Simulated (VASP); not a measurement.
An input for the unnamed code (written as the equivalent of a VASP run, and not itself run):

Unnamed-code input:
```yaml
crystal:
  lattice:
    - [0.0000000, 3.2823282, 3.2823282]
    - [3.2823282, 0.0000000, 3.2823282]
    - [3.2823282, 3.2823282, 0.0000000]
  atoms:
    - { symbol: Sn, position: [0.0000000, 0.0000000, 0.0000000] }
    - { symbol: Sn, position: [0.2500000, 0.2500000, 0.2500000] }
kpoints:
  mp_grid: { grid: [10, 10, 10] }
hamiltonian:
  xc: r2scan
  pseudopotentials: { kind: paw }
scf:
  occupations: { method: methfessel_paxton, width: 0.1 }
  max_iter: 100
relax:
  max_steps: 40
  f_tol: 0.01
  cell: { p_target: 5 }
output: { forces: true, stress: true, eigenvalues: true }
```

Task: Write the VASP files for the same calculation (r2SCAN).

Result: One answer among several that fit: 
**POSCAR**
```
Sn
1
    0.0000000000     3.2823281959     3.2823281959
    3.2823281959     0.0000000000     3.2823281959
    3.2823281959     3.2823281959     0.0000000000
Sn
2
Direct
  0.0000000000   0.0000000000   0.0000000000
  0.2500000000   0.2500000000   0.2500000000
```

File KPOINTS:
```
Automatic mesh
0
Gamma
10 10 10
0 0 0
```

INCAR:
```
# general
SYSTEM  = Sn
PREC    = Accurate
ENCUT   = 480
LREAL   = F   # projection in real space or not
LASPH   = T   # aspherical one-centre terms

# electronic loop
EDIFF   = 1E-7
NELM    = 100   # most electronic steps
ALGO    = Normal
LMAXMIX = 4
LMIXTAU = T

# smearing
ISMEAR  = 1   # Methfessel-Paxton
SIGMA   = 0.1

# functional
METAGGA = R2SCAN

# ions
IBRION  = 2   # conjugate gradients
NSW     = 40   # most ionic steps
ISIF    = 3   # ions, shape and volume
EDIFFG  = -0.01   # ionic stop
PSTRESS = 50   # kbar

# output
LWAVE   = F
LCHARG  = F
```

POTCAR, in this order: Sn_d (PBE.64 set). Program: vasp_std.

What does not carry over: each code has its own PAW files, so the cut-off isn't converted (ENCUT is set for VASP's; basis.ecutwfc is left out, and the unnamed code then takes the one that its files recommend); the unnamed code stops its SCF on the density residual and VASP on the energy change (EDIFF).

The compound is Sn in the diamond structure, grey tin, stable below 13 °C at ambient pressure. This run relaxes it under an external pressure of 5 GPa, where white tin is the stable form. Symmetry was kept, so distortions that lower it aren't found.
